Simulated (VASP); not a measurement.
## CdF2: structure and properties in VASP

Wanted: the relaxed cell of CdF2 and its properties. The steps: relaxing cell and atoms (RPBE), second relaxation, density, ELF and potential (RPBE), band structure (RPBE), density of states (RPBE), vibrations at Γ (RPBE), core levels (RPBE), elastic tensor by finite strains (RPBE) and self-consistent run (RPBE), changed input. The start is a cell from a database of measured crystal structures.

Main program and level: VASP 6.6.1; RPBE; plane waves and PAW (Cd, F).

### 1. Set-up

Before any relaxation, the start is as follows. Symmetry: Fm-3m, No. 225, cubic system. The conventional cell has a = 5.388 Å, b = 5.388 Å, c = 5.388 Å, α = 90.00°, β = 90.00°, γ = 90.00°. Nearest to Cd lie 8 F at 2.33 Å. F has 4 Cd at 2.33 Å nearest. Farther neighbours and most contacts between anions are not listed.

Structure file:

```cif
data_structure
_symmetry_space_group_name_H-M 'P 1'
_symmetry_Int_Tables_number 1
_cell_length_a 3.8099
_cell_length_b 3.8099
_cell_length_c 3.8099
_cell_angle_alpha 60.000
_cell_angle_beta 60.000
_cell_angle_gamma 60.000
_cell_volume 39.10
loop_
_atom_site_label
_atom_site_type_symbol
_atom_site_fract_x
_atom_site_fract_y
_atom_site_fract_z
_atom_site_occupancy
Cd1 Cd 0.00000 0.00000 0.00000 1
F2 F 0.75000 0.75000 0.75000 1
F3 F 0.25000 0.25000 0.25000 1
```

### 2. Relaxing cell and atoms (RPBE)

The start need not lie at this functional's minimum. ISIF = 3 frees volume, shape and positions, and EDIFFG sets the threshold on forces and stress at which the search stops. RPBE by itself binds more weakly than PBE and expands cells.

Input file INCAR:

```
SYSTEM = CdF2
PREC = Accurate
ENCUT = 520
EDIFF = 1E-06
NELM = 100
ISMEAR = -1
SIGMA = 0.05
LREAL = .FALSE.
ALGO = Normal
GGA = RP
LORBIT = 11
LWAVE = .FALSE.
LCHARG = .FALSE.
IBRION = 2
NSW = 60
ISIF = 3
EDIFFG = -0.01
```

Input file POSCAR:

```
CdF2
1.0
    0.0000000000      2.6940000000      2.6940000000
    2.6940000000      0.0000000000      2.6940000000
    2.6940000000      2.6940000000      0.0000000000
Cd F
1 2
Direct
    0.0000000000      0.0000000000      0.0000000000
    0.7500000000      0.7500000000      0.7500000000
    0.2500000000      0.2500000000      0.2500000000
```

Input file KPOINTS:

```
Automatic mesh
0
Gamma
9 9 9
0 0 0
```

Potentials, in the order of the species: Cd and F (PBE family, release 64).

On the command line:

```
$ mpirun -np 1 vasp_std
```

The program printed:

```text
[banner, memory and clock lines left out]
running    1 mpi-ranks, on    1 nodes
 distrk:  each k-point on    1 cores,    1 groups
 distr:  one band on    1 cores,    1 groups

 POSCAR found type information on POSCAR CdF
 POSCAR found :  2 types and       3 ions
|                                                                             |
|               ----> ADVICE to this user running VASP <----                  |
|                                                                             |
|     You enforced a specific xc type in the INCAR file but a different       |
|     [... a line on the potential file left out ...]
|     I HOPE YOU KNOW WHAT YOU ARE DOING!                                     |
|                                                                             |

 LDA part: xc-table for (Slater+PW92), standard interpolation
 POSCAR, INCAR and KPOINTS ok, starting setup
 FFT: planning ... GRIDC
 FFT: planning ... GRID_SOFT
 FFT: planning ... GRID
 WAVECAR not read
 entering main loop
       N       E                     dE             d eps       ncg     rms          rms(c)
DAV:   1     0.197681388544E+03    0.19768E+03   -0.16150E+04  1238   0.156E+03
DAV:   2    -0.341270122417E+01   -0.20109E+03   -0.19559E+03  1347   0.385E+02
DAV:   3    -0.115928001208E+02   -0.81801E+01   -0.81620E+01  1262   0.866E+01
DAV:   4    -0.116332158389E+02   -0.40416E-01   -0.40411E-01  1380   0.606E+00
DAV:   5    -0.116333640308E+02   -0.14819E-03   -0.14819E-03  1242   0.317E-01    0.106E+01
DAV:   6    -0.983156120346E+01    0.18018E+01   -0.53081E+00  1518   0.443E+01    0.748E+00
DAV:   7    -0.989242417275E+01   -0.60863E-01   -0.96454E-01  1196   0.104E+01    0.426E+00
DAV:   8    -0.990020127285E+01   -0.77771E-02   -0.15021E-01  1257   0.419E+00    0.704E-01
DAV:   9    -0.989333475676E+01    0.68665E-02   -0.42010E-02  1426   0.267E+00    0.956E-02
DAV:  10    -0.989440318043E+01   -0.10684E-02   -0.36695E-03  1204   0.821E-01    0.164E-01
DAV:  11    -0.989456412607E+01   -0.16095E-03   -0.22353E-04  1328   0.165E-01    0.494E-02
DAV:  12    -0.989461188376E+01   -0.47758E-04   -0.70665E-05  1203   0.913E-02    0.217E-02
DAV:  13    -0.989461648199E+01   -0.45982E-05   -0.23623E-05  1278   0.484E-02    0.805E-03
DAV:  14    -0.989461569148E+01    0.79051E-06   -0.37392E-06  1001   0.268E-02
   1 F= -.98946157E+01 E0= -.98946157E+01  d E =-.989462E+01
 curvature:   0.00 expect dE= 0.000E+00 dE for cont linesearch  0.000E+00
 trial: gam= 0.00000 g(F)=  0.171E-45 g(S)=  0.350E+00 ort = 0.000E+00 (trialstep = 0.100E+01)
 search vector abs. value=  0.350E+00
 bond charge predicted
       N       E                     dE             d eps       ncg     rms          rms(c)
DAV:   1    -0.143694820263E+02   -0.44749E+01   -0.95966E+01  1197   0.120E+02    0.187E+01
DAV:   2    -0.103854049223E+02    0.39841E+01   -0.14127E+01  1199   0.373E+01    0.457E+00
DAV:   3    -0.100833993575E+02    0.30201E+00   -0.62185E-01  1201   0.114E+01    0.503E+00
DAV:   4    -0.100295530594E+02    0.53846E-01   -0.80712E-02  1204   0.361E+00    0.322E+00
DAV:   5    -0.100171584024E+02    0.12395E-01   -0.13100E-02  1239   0.137E+00    0.191E-01
DAV:   6    -0.100171316807E+02    0.26722E-04   -0.11925E-03  1394   0.402E-01    0.931E-02
DAV:   7    -0.100172204528E+02   -0.88772E-04   -0.26331E-04  1210   0.228E-01    0.101E-01
DAV:   8    -0.100172021900E+02    0.18263E-04   -0.11832E-04  1347   0.172E-01    0.129E-02
DAV:   9    -0.100172033928E+02   -0.12028E-05   -0.30102E-06  1124   0.163E-02    0.198E-03
DAV:  10    -0.100172037274E+02   -0.33465E-06   -0.19179E-07   963   0.442E-03
   2 F= -.10017204E+02 E0= -.10017204E+02  d E =-.122588E+00
 trial-energy change:   -0.122588  1 .order   -0.133950   -0.349741    0.081841
 step:   0.7836(harm=  0.8104)  dis= 0.00000  next Energy=   -10.026175 (dE=-0.132E+00)
 bond charge predicted
       N       E                     dE             d eps       ncg     rms          rms(c)
DAV:   1    -0.102359608263E+02   -0.21876E+00   -0.44447E+00  1207   0.245E+01    0.356E+00
DAV:   2    -0.100416135335E+02    0.19435E+00   -0.75755E-01  1206   0.816E+00    0.736E-01
DAV:   3    -0.100279536597E+02    0.13660E-01   -0.34281E-02  1200   0.341E+00    0.721E-01
DAV:   4    -0.100260214650E+02    0.19322E-02   -0.50546E-03  1212   0.850E-01    0.515E-01
DAV:   5    -0.100256315568E+02    0.38991E-03   -0.10583E-03  1241   0.391E-01    0.785E-02
DAV:   6    -0.100255806410E+02    0.50916E-04   -0.23187E-04  1428   0.252E-01    0.122E-02
DAV:   7    -0.100255875255E+02   -0.68845E-05   -0.19201E-05  1256   0.450E-02    0.948E-03
DAV:   8    -0.100255885715E+02   -0.10460E-05   -0.37006E-06  1279   0.316E-02    0.136E-03
DAV:   9    -0.100255884654E+02    0.10604E-06   -0.13209E-07   621   0.394E-03
   3 F= -.10025588E+02 E0= -.10025588E+02  d E =-.130973E+00
 curvature:  -0.40 expect dE=-0.480E-05 dE for cont linesearch -0.480E-05
 trial: gam=-0.00585 g(F)=  0.381E-46 g(S)=  0.121E-04 ort = 0.206E-02 (trialstep = 0.957E+00)
 search vector abs. value=  0.518E-09
 reached required accuracy - stopping structural energy minimisation
```

It took 2.9 min on 1 MPI rank of AMD EPYC 7R43, shared host; peak memory 0.13 GiB.

The logs omit lines about the potential files and the build; timing stands in the text.

From OUTCAR (step 2):

```text
ion  position               nearest neighbor table
   1  0.000  0.000  0.000-   2 2.33   2 2.33   2 2.33   2 2.33   3 2.33   3 2.33   3 2.33   3 2.33

  LATTYP: Found a face centered cubic cell.
 ALAT       =     5.3880000000

 Subroutine GETGRP returns: Found 48 space group operations
 (whereof 48 operations were pure point group operations)

The static configuration has the point symmetry O_h .

 Found     35 irreducible k-points:

   k-points           NKPTS =     35   k-points in BZ     NKDIM =     35   number of bands    NBANDS=     17

   dimension x,y,z NGX =    28 NGY =   28 NGZ =   28
   dimension x,y,z NGXF=    56 NGYF=   56 NGZF=   56

   ENCUT  =  520.0 eV  38.22 Ry    6.18 a.u.   7.08  7.08  7.08*2*pi/ulx,y,z

   NELECT =      26.0000    total number of electrons

 k-points in reciprocal lattice and weights: Automatic mesh
   0.00000000  0.00000000  0.00000000       0.001
   0.11111111  0.00000000  0.00000000       0.011
   0.22222222  0.00000000  0.00000000       0.011
   0.33333333  0.00000000  0.00000000       0.011
   0.44444444  0.00000000  0.00000000       0.011
   0.11111111  0.11111111  0.00000000       0.008
   0.22222222  0.11111111  0.00000000       0.033
   0.33333333  0.11111111  0.00000000       0.033
   0.44444444  0.11111111  0.00000000       0.033
[...]
-0.33333333  0.44444444  0.11111111       0.033
  -0.33333333  0.44444444  0.22222222       0.033

 average (electrostatic) potential at core
       1 -39.8681       2 -78.2643       3 -78.2643

 E-fermi :  -0.6735

 k-point     1 :       0.0000    0.0000    0.0000
  band No.  band energies     occupation
    ...
      9      -2.5363      2.00000
     10      -2.5363      2.00000
     11      -2.4129      2.00000
     12      -2.4129      2.00000
     13      -2.4129      2.00000
     14       1.1100      0.00000
     15      10.6209      0.00000
     16      10.6209      0.00000
     17      10.6209      0.00000

 k-point     2 :       0.1111    0.0000    0.0000
  band No.  band energies     occupation
    ...
      9      -2.6511      2.00000
     10      -2.6511      2.00000
     11      -2.4150      2.00000
     12      -2.3588      2.00000
     13      -2.3588      2.00000
     14       1.5345      0.00000
     15      10.0623      0.00000
     16      10.7690      0.00000
     17      10.7690      0.00000

 k-point     3 :       0.2222    0.0000    0.0000
  band No.  band energies     occupation
    ...
      9      -2.8663      2.00000
     10      -2.8663      2.00000
     11      -2.7235      2.00000
     12      -2.3047      2.00000
     13      -2.3047      2.00000
     14       2.5279      0.00000
     15       9.0546      0.00000
     16      11.1596      0.00000
     17      11.1596      0.00000

  Total        0.0158311      0.0158311      0.0158311      0.0000000      0.0000000      0.0000000
  in kB        0.5868535      0.5868535      0.5868535      0.0000000      0.0000000      0.0000000
  external PRESSURE =       0.5868535 kB  Pullay stress =       0.0000000 kB

  energy-cutoff  :      520.00
  volume of cell :       43.22
      direct lattice vectors                 reciprocal lattice vectors
    -0.000000000  2.785400843  2.785400843    -0.179507377  0.179507377  0.179507377
     2.785400843  0.000000000  2.785400843     0.179507377 -0.179507377  0.179507377
     2.785400843  2.785400843  0.000000000     0.179507377  0.179507377 -0.179507377

 POSITION                                       TOTAL-FORCE (eV/Angst)
 -----------------------------------------------------------------------------------
      0.00000      0.00000      0.00000         0.000000      0.000000      0.000000
      4.17810      4.17810      4.17810        -0.000000     -0.000000     -0.000000
      1.39270      1.39270      1.39270         0.000000      0.000000     -0.000000
 -----------------------------------------------------------------------------------
    total drift:                                0.000000      0.000000      0.000000

  FREE ENERGIE OF THE ION-ELECTRON SYSTEM (eV)
  ---------------------------------------------------
  free  energy   TOTEN  =       -10.0255884654 eV

  energy  without entropy=      -10.0255884654  energy(sigma->0) =      -10.02558847

 reached required accuracy - stopping structural energy minimisation

 total charge
# of ion       s       p       d       tot
------------------------------------------
    1        0.211   0.157   9.680  10.048
    2        1.747   4.337   0.000   6.084
    3        1.747   4.337   0.000   6.084
--------------------------------------------------
tot          3.706   8.831   9.680  22.217

[... 3 further parts left out ...]
```

CONTCAR:

```
CdF2
   1.00000000000000
    -0.0000000000000000    2.7854008430761210    2.7854008430761210
     2.7854008430761210    0.0000000000000000    2.7854008430761210
     2.7854008430761210    2.7854008430761210    0.0000000000000000
  Cd              F
     1     2
Direct
     0.0000000000000000    0.0000000000000000    0.0000000000000000
     0.7500000000000000    0.7500000000000000    0.7500000000000000
     0.2500000000000000    0.2500000000000000    0.2500000000000000
```

The gap is read on the k-mesh alone, so it is an upper bound where the band edges lie off the mesh. The PAW data sets were made with PBE, which is usual practice but a small mismatch for other functionals. After so large a change of volume the plane waves of the start cell no longer fit, so the final stress carries a basis-set error. The run keeps the 48 symmetry operations of its start, so it cannot find a distortion of lower symmetry.

Step by step:

```
step  energy less that of the first step (eV)  largest force (eV/Å)  pressure (GPa)  volume (Å³)
   1                                   0.0000                0.0000           11.03        39.10
   2                                  -0.1226                0.0000           -2.27        44.41
   3                                  -0.1310                0.0000            0.06        43.22
```

```
conventional cell, symmetrised  before  after   change
                         a (Å)   5.388  5.571   +3.4 %
                         b (Å)   5.388  5.571   +3.4 %
                         c (Å)   5.388  5.571   +3.4 %
              volume (Å³/atom)   13.03  14.41  +10.5 %
```

The relaxed structure:

```xyz
3
Lattice="0.0000 2.7854 2.7854 2.7854 0.0000 2.7854 2.7854 2.7854 0.0000" Properties=species:S:1:pos:R:3 pbc="T T T"
Cd    0.0000    0.0000    0.0000
F     4.1781    4.1781    4.1781
F     1.3927    1.3927    1.3927
```

Numbers from this step:

- electrons: 26
- bands: 17
- irreducible k-points: 35
- symmetry operations: 48
- free energy (TOTEN): -10.03 eV
- Fermi energy: -0.6735 eV
- pressure: 0.05869 GPa
- metallic: no
- valence top at k: -0.3333, 0.4444, 0.2222
- conduction bottom at k: 0, 0, 0
- least direct gap at k: 0, 0, 0
- SCF cycles over all ionic steps: 33
- gap on the k-mesh: 2.939 eV
- least direct gap on the k-mesh: 3.523 eV

It ends with forces that vanish by symmetry and a pressure of 0.06 GPa. The volume lies +10.5 % from that of the database's start.

(Continued in part 2 of 6.)

[Lines on the potential files, build, host, timing and source positions are cut from VASP's logs without a mark.]

[Logs are printed without paths, hosts, clocks, repeated set-up lines and the standing remarks that a program may print on its own settings, such as how far it seeks lower states.]

[Hosts, paths, dates, database ids (printed as entryN), source tags and the programs' standing remarks are cut or masked in the printed files.]

[A measured line is paired with the nearest computed mode of its activity, which favours agreement.]

[In band tables of VASP the shares of atoms and orbitals are scaled to a sum of 1 inside the atoms' spheres.]
